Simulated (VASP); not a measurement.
The system is HoO.

```xyz
4
Lattice="0.0000 2.7575 2.7575 2.7575 0.0000 2.7575 2.7575 2.7575 0.0000" Properties=species:S:1:pos:R:3 pbc="T T T"
Ho    0.0000    0.0000    0.0000
Ho    2.7575    2.7575    2.7575
O     1.3787    1.3787    1.3787
O     4.1362    4.1362    4.1362
```

The cell comes from a database or a generator and needn't be the stable form of this composition.

Base run:

| Item | Value |
| --- | --- |
| Program | VASP 6.6.1 |
| Functional | PBE |
| Potentials or basis | VASP PAW PBE potentials, release 64 (Ho, O) |
| Cutoff | 520 eV |
| k mesh | 6 × 6 × 6 |
| Occupations | gaussian, width 0.05 eV |
| Spin | collinear spin, antiferromagnetic start |
| Starting moments | [4.0, -4.0, 0.0, 0.0] μB |
| Hubbard terms | Ho f U = 4 eV |

Its results: band gap on the k mesh none (metal or under the smearing width); pressure 56.0 GPa; net moment 0.00 μB per cell; site moments Ho +3.22, -3.22; O +0.00 μB.

Q: The run is repeated on the same cell with these changes: hubbard terms from Ho f U = 4 eV to Ho f U = 7 eV; further incar settings from ALGO = Normal; EDIFF = 1e-06; NBANDS = 39 to ALGO = Normal; EDIFF = 1e-06. What comes out?

A: Band gap on the k mesh none (metal or under the smearing width); pressure 50.6 GPa; net moment 0.00 μB per cell; site moments Ho +3.92, -3.92; O +0.00 μB.

Caveats: the magnetic or orbital state may not be the lowest; the pressure on the cell as given is tens of GPa; spin-orbit coupling is left out, which moves the levels of the heavy elements.

Not every run made on this cell is shown here.

Of two timed runs behind this (PBE+U single point; inputs of 4 atoms), the shorter took 2.5 min of wall time and the longer 3.6 min, on one MPI rank of AMD EPYC 9R45 (Zen 5). Launch command: `mpirun -np 1 vasp_std > vasp.out`. The hosts were shared with other jobs.
